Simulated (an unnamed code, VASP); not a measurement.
# SbAsN2 (alpha-NaFeO2 type (invented)) in two plane-wave programs, part 2 of 2

Wanted: the spread between two codes on one cell, functional and k mesh. The cell is generated by rule, not measured, and may not be a known phase. The two relaxations start from unlike cells of this crystal (the structure described is the unnamed code's start), so only their ends are compared.

VASP 6.6.1 and the unnamed code.

So far: The structure; the unnamed code: relaxation of cell and atoms, PBEsol.

**3. VASP: relaxation of cell and atoms, PBEsol**

Level of this step: PBEsol; plane waves and PAW (As, Sb, N); invented cell (VASP).

Its own start cell and the same functional, mesh and smearing now go to VASP, with its own data sets.

Lines of VASP's logs that name or quote its potential files are left out.

Input file INCAR:

```
SYSTEM = SbAsN2
PREC = Accurate
ENCUT = 600
EDIFF = 1E-07
NELM = 120
ISMEAR = 0
SIGMA = 0.1
LREAL = .FALSE.
ALGO = Normal
GGA = PS
NBANDS = 16
LORBIT = 11
LWAVE = .FALSE.
LCHARG = .FALSE.
ISIF = 3
IBRION = 2
NSW = 80
EDIFFG = -0.005
LASPH = .TRUE.
GGA_COMPAT = .FALSE.
NELMIN = 4
KPAR = 2
```

Input file POSCAR:

```
SbAsN2
1.0
    1.6724830569      0.9656086018      5.4773845192
   -1.6724830569      0.9656086018      5.4773845192
    0.0000000000     -1.9312172035      5.4773845192
As Sb N
1 1 2
Direct
    0.0000000000      0.0000000000      0.0000000000
    0.5000000000      0.5000000000      0.5000000000
    0.2555106413      0.2555106413      0.2555106413
    0.7444893587      0.7444893587      0.7444893587
```

Input file KPOINTS:

```
Automatic mesh
0
Gamma
9 9 9
0 0 0
```

Potentials, in the order of the species: As, Sb and N (PBE family, release 64).

Command:

```console
> mpirun -np 2 vasp_std
```

Numbers of over 12 decimals in the logs are rounded to 6 here.

What it wrote:

```text
[banner, memory and clock lines left out]
running    2 mpi-ranks, on    1 nodes
 distrk:  each k-point on    1 cores,    2 groups
 distr:  one band on    1 cores,    1 groups

 POSCAR found type information on POSCAR AsSbN
 POSCAR found :  3 types and       4 ions
|                                                                             |
|               ----> ADVICE to this user running VASP <----                  |
|                                                                             |
|     You enforced a specific xc type in the INCAR file but a different       |
|     [... a line on the potential file left out ...]
|     I HOPE YOU KNOW WHAT YOU ARE DOING!                                     |
|                                                                             |

 LDA part: xc-table for (Slater+PW92), standard interpolation
 POSCAR, INCAR and KPOINTS ok, starting setup
 FFT: planning ... GRIDC
 FFT: planning ... GRID_SOFT
 FFT: planning ... GRID
 WAVECAR not read
 entering main loop
       N       E                     dE             d eps       ncg     rms          rms(c)
DAV:   1     0.934086822105E+02    0.93409E+02   -0.99984E+03  2720   0.126E+03
DAV:   2    -0.198003660937E+02   -0.11321E+03   -0.10923E+03  3968   0.231E+02
DAV:   3    -0.261973956076E+02   -0.63970E+01   -0.63555E+01  3320   0.641E+01
DAV:   4    -0.262600058406E+02   -0.62610E-01   -0.62520E-01  3288   0.659E+00
DAV:   5    -0.262606961988E+02   -0.69036E-03   -0.69034E-03  3168   0.659E-01    0.102E+01
DAV:   6    -0.239198717141E+02    0.23408E+01   -0.15004E+01  3512   0.257E+01    0.544E+00
DAV:   7    -0.237133430655E+02    0.20653E+00   -0.15319E+00  3120   0.919E+00    0.273E+00
DAV:   8    -0.236947303398E+02    0.18613E-01   -0.19875E-01  3312   0.327E+00    0.817E-01
DAV:   9    -0.236869922113E+02    0.77381E-02   -0.25232E-02  3616   0.105E+00    0.156E-01
DAV:  10    -0.236871737405E+02   -0.18153E-03   -0.26606E-03  3392   0.432E-01    0.857E-02
DAV:  11    -0.236870712681E+02    0.10247E-03   -0.47407E-04  3432   0.157E-01    0.165E-02
DAV:  12    -0.236870747627E+02   -0.34946E-05   -0.34264E-05  2936   0.449E-02    0.121E-02
DAV:  13    -0.236870719398E+02    0.28228E-05   -0.46350E-06  3320   0.145E-02    0.334E-03
DAV:  14    -0.236870717094E+02    0.23043E-06   -0.38942E-07  2392   0.496E-03    0.130E-03
DAV:  15    -0.236870716685E+02    0.40881E-07   -0.50138E-08  1480   0.158E-03
   1 F= -.23687072E+02 E0= -.23686279E+02  d E =-.236871E+02
 curvature:   0.00 expect dE= 0.000E+00 dE for cont linesearch  0.000E+00
 trial: gam= 0.00000 g(F)=  0.113E-05 g(S)=  0.239E-04 ort = 0.000E+00 (trialstep = 0.100E+01)
 search vector abs. value=  0.251E-04
 bond charge predicted
       N       E                     dE             d eps       ncg     rms          rms(c)
DAV:   1    -0.236871136057E+02   -0.41896E-04   -0.12770E-03  3096   0.263E-01    0.467E-02
DAV:   2    -0.236870811128E+02    0.32493E-04   -0.18863E-04  3400   0.922E-02    0.136E-02
DAV:   3    -0.236870757571E+02    0.53557E-05   -0.18210E-05  3424   0.335E-02    0.803E-03
DAV:   4    -0.236870742869E+02    0.14702E-05   -0.47123E-06  3152   0.125E-02    0.280E-03
DAV:   5    -0.236870742613E+02    0.25568E-07   -0.26958E-07  2728   0.420E-03
   2 F= -.23687074E+02 E0= -.23686282E+02  d E =-.259279E-05
 trial-energy change:   -0.000003  1 .order   -0.000002   -0.000025    0.000020
 step:   0.5543(harm=  0.5543)  dis= 0.00009  next Energy=   -23.687079 (dE=-0.695E-05)
 bond charge predicted
       N       E                     dE             d eps       ncg     rms          rms(c)
DAV:   1    -0.236870874830E+02   -0.13196E-04   -0.25863E-04  3136   0.118E-01    0.211E-02
DAV:   2    -0.236870803273E+02    0.71556E-05   -0.38771E-05  3392   0.418E-02    0.621E-03
DAV:   3    -0.236870793202E+02    0.10071E-05   -0.37545E-06  3432   0.152E-02    0.363E-03
DAV:   4    -0.236870788157E+02    0.50452E-06   -0.94498E-07  3160   0.560E-03    0.125E-03
DAV:   5    -0.236870787802E+02    0.35487E-07   -0.53301E-08  1400   0.189E-03
   3 F= -.23687079E+02 E0= -.23686286E+02  d E =-.711168E-05
 curvature:  -0.28 expect dE=-0.402E-06 dE for cont linesearch -0.134E-07
 trial: gam= 0.10171 g(F)=  0.103E-05 g(S)=  0.421E-06 ort =-0.110E-05 (trialstep = 0.911E+00)
 search vector abs. value=  0.148E-05
 reached required accuracy - stopping structural energy minimisation
```

From OUTCAR (step 3):

```text
ion  position               nearest neighbor table
   1  0.000  0.000  0.000-   4 2.32   4 2.32   3 2.32   3 2.32   4 2.32   3 2.32   2 3.35   2 3.35
                             2 3.35   2 3.35   2 3.35   2 3.35
   2  0.500  0.500  0.500-   3 2.42   3 2.42   4 2.42   4 2.42   3 2.42   4 2.42   1 3.35   1 3.35
                             1 3.35   1 3.35   1 3.35   1 3.35
   3  0.256  0.256  0.256-   1 2.32   1 2.32   1 2.32   2 2.42   2 2.42   2 2.42
   4  0.744  0.744  0.744-   1 2.32   1 2.32   1 2.32   2 2.42   2 2.42   2 2.42

  LATTYP: Found a trigonal (rhomboedric) cell.
 ALAT       =     5.8078688620
 COS(alpha) =     0.8341483169

 Subroutine GETGRP returns: Found 12 space group operations
 (whereof 12 operations were pure point group operations)

The static configuration has the point symmetry D_3d.

 Found     85 irreducible k-points:

   k-points           NKPTS =     85   k-points in BZ     NKDIM =     85   number of bands    NBANDS=     16

   dimension x,y,z NGX =    48 NGY =   48 NGZ =   48
   dimension x,y,z NGXF=    96 NGYF=   96 NGZF=   96

   ENCUT  =  600.0 eV  44.10 Ry    6.64 a.u.  11.60 11.60 11.60*2*pi/ulx,y,z

   NELECT =      20.0000    total number of electrons

 k-points in reciprocal lattice and weights: Automatic mesh
   0.00000000  0.00000000  0.00000000       0.001
   0.11111111  0.00000000  0.00000000       0.008
   0.22222222 -0.00000000  0.00000000       0.008
   0.33333333 -0.00000000  0.00000000       0.008
   0.44444444 -0.00000000  0.00000000       0.008
   0.11111111  0.11111111  0.00000000       0.008
   0.22222222  0.11111111  0.00000000       0.016
   0.33333333  0.11111111  0.00000000       0.016
   0.44444444  0.11111111  0.00000000       0.016
[...]
0.44444444  0.44444444  0.44444444       0.003
  -0.44444444  0.44444444  0.44444444       0.008

 average (electrostatic) potential at core
       1 -46.8139       2 -84.4182       3 -60.3962       4 -60.3962

 E-fermi :   9.0160

 k-point     1 :       0.0000    0.0000    0.0000
  band No.  band energies     occupation
    ...
      6       6.0237      2.00000
      7       6.0537      2.00000
      8       6.3797      2.00000
      9       6.3797      2.00000
     10       7.9957      2.00000
     11      10.1734      0.00000
     12      10.6100      0.00000
     13      10.6100      0.00000
     14      14.7578      0.00000
     15      15.0283      0.00000
    ...

 k-point     2 :       0.1111    0.0000    0.0000
  band No.  band energies     occupation
    ...
      6       5.7961      2.00000
      7       5.9624      2.00000
      8       6.1572      2.00000
      9       6.7954      2.00000
     10       8.3966      2.00000
     11       9.3359      0.00001
     12      11.0264      0.00000
     13      12.3000      0.00000
     14      13.4668      0.00000
     15      14.3571      0.00000
    ...

 k-point     3 :       0.2222   -0.0000    0.0000
  band No.  band energies     occupation
    ...
      6       5.2769      2.00000
      7       5.6368      2.00000
      8       5.7192      2.00000
      9       7.1673      2.00000
     10       7.9914      2.00000
     11      10.6668      0.00000
     12      11.0746      0.00000
     13      11.8769      0.00000
     14      13.3424      0.00000
     15      13.7567      0.00000
    ...

  Total        0.0041685      0.0041685     -0.0003690      0.0000000     -0.0000000      0.0000000
  in kB        0.1258988      0.1258988     -0.0111449      0.0000000     -0.0000000      0.0000000
  external PRESSURE =       0.0802176 kB  Pullay stress =       0.0000000 kB

  energy-cutoff  :      600.00
  volume of cell :       53.05
      direct lattice vectors                 reciprocal lattice vectors
     1.672225858  0.965460108  5.476270380     0.299002672  0.172629263  0.060868677
    -1.672225858  0.965460108  5.476270380    -0.299002672  0.172629263  0.060868677
     0.000000000 -1.930920216  5.476270380     0.000000000 -0.345258526  0.060868677

 POSITION                                       TOTAL-FORCE (eV/Angst)
 -----------------------------------------------------------------------------------
      0.00000      0.00000      0.00000         0.000000     -0.000000      0.000000
      0.00000      0.00000      8.21441        -0.000000     -0.000000     -0.000000
      0.00000      0.00000      4.19783         0.000000      0.000000      0.003265
      0.00000      0.00000     12.23098         0.000000     -0.000000     -0.003265
 -----------------------------------------------------------------------------------
    total drift:                                0.000000      0.000000     -0.000000

  FREE ENERGIE OF THE ION-ELECTRON SYSTEM (eV)
  ---------------------------------------------------
  free  energy   TOTEN  =       -23.6870787802 eV

  energy  without entropy=      -23.6854931635  energy(sigma->0) =      -23.68628597

 reached required accuracy - stopping structural energy minimisation

 total charge
# of ion       s       p       d       tot
------------------------------------------
    1        1.414   1.027   0.095   2.536
    2        1.320   0.881   0.094   2.295
    3        1.312   2.217   0.000   3.528
    4        1.312   2.217   0.000   3.528
--------------------------------------------------
tot          5.357   6.341   0.189  11.888

[... 3 further parts left out ...]
```

The run keeps the 12 symmetry operations of its start, so it cannot find a distortion of lower symmetry.

**4. Side by side**

Known differences besides the potentials themselves: the data sets hold 40 valence electrons in the unnamed code (on its default PAW (the set named soft_2) files) and 20 in VASP; the cutoff is 420 eV in the unnamed code and 600 eV in VASP; the unnamed code makes its cores anew for this functional, VASP keeps those of its PBE data sets; the unnamed code adds a Pulay correction to the stress that steers its cell, VASP none. Total energies have different zeros and are not compared.

Compared:

```tsv
quantity	unnamed code	VASP	difference
volume (Å³)	53.12	53.05	+0.15 %
edge a after relaxation, in the typed setting (Å)	5.812	5.807	+0.09 %
```

**5. Outcome**

| Item | Value |
| --- | --- |
| difference in volume (relaxation of cell and atoms, PBEsol) | 0.15 % |

The difference in volume is 0.15 % (relaxation of cell and atoms, PBEsol), within the 1.2 % picked in this series as the mark of a large difference, as far as the stopping tolerances let one tell. The data sets hold unlike numbers of valence electrons (40 in the unnamed code and 20 in VASP), so part of the differences may come from the potentials. Such differences can come from data sets, numerical settings and the points named under the comparisons, not from the functional's error against experiment.

[Lines on the potential files, build, host, timing and source positions are cut from VASP's logs without a mark.]

[Logs are printed without paths, hosts, clocks, repeated set-up lines and the standing remarks that a program may print on its own settings, such as how far it seeks lower states.]

[Hosts, paths, dates, database ids (printed as entryN), source tags and the programs' standing remarks are cut or masked in the printed files.]

[VASP runs that did not converge can be left out without a line of their own.]
